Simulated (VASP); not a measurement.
A convergence study with VASP on HfSe2 (1T layered): one setting is varied, all else stays as given below, so the limit is that of these other settings.

```yaml
crystal:
  lattice:
    - [1.87500, -3.24760, 0.00000]
    - [1.87500, 3.24760, 0.00000]
    - [0.00000, 0.00000, 6.16000]
  atoms:
    - { symbol: Hf, position: [0.00000, 0.00000, 0.00000] }
    - { symbol: Se, position: [0.33333, 0.66667, 0.25500] }
    - { symbol: Se, position: [0.66667, 0.33333, 0.74500] }
```

Calculation: PBE GGA, VASP's PBE PAW potentials (set 64) (plane waves; VASP). The tightest run used: 550 eV cut-off, 16×16×8 Γ-centred mesh, Gaussian smearing of 0.050 eV, potentials Hf_pv Se.

```json
[
 {"setting": "1×1×1 mesh", "E (eV/atom)": "-3.4926", "pressure (GPa)": "27.06", "largest force (eV/Å)": "3.863", "irreducible k-points": "1"},
 {"setting": "2×2×1 mesh", "E (eV/atom)": "-6.5389", "pressure (GPa)": "4.71", "largest force (eV/Å)": "0.481", "irreducible k-points": "2"},
 {"setting": "3×3×2 mesh", "E (eV/atom)": "-6.8770", "pressure (GPa)": "2.60", "largest force (eV/Å)": "0.152", "irreducible k-points": "6"},
 {"setting": "4×4×2 mesh", "E (eV/atom)": "-6.9387", "pressure (GPa)": "2.00", "largest force (eV/Å)": "0.042", "irreducible k-points": "8"},
 {"setting": "5×5×2 mesh", "E (eV/atom)": "-6.9617", "pressure (GPa)": "1.74", "largest force (eV/Å)": "0.019", "irreducible k-points": "10"},
 {"setting": "6×6×3 mesh", "E (eV/atom)": "-6.9735", "pressure (GPa)": "1.55", "largest force (eV/Å)": "0.005", "irreducible k-points": "17"}
]
```

### Question
These are the cheaper rows. Estimate the results at 16×16×8 mesh, and how far the last row shown lies from them.

### Answer

```tsv
quantity	tightest run	last row shown is off by
E (eV/atom)	-6.9809	0.0073
pressure (GPa)	1.41	0.14
largest force (eV/Å)	0.011	-0.005
```

Left out are rungs that failed or repeat a setting and relaxations that didn't move; long series are thinned to 24 rows.

The compound is HfSe2 in the 1T layered structure. The cell was not relaxed at this level, forces remain on its atoms.
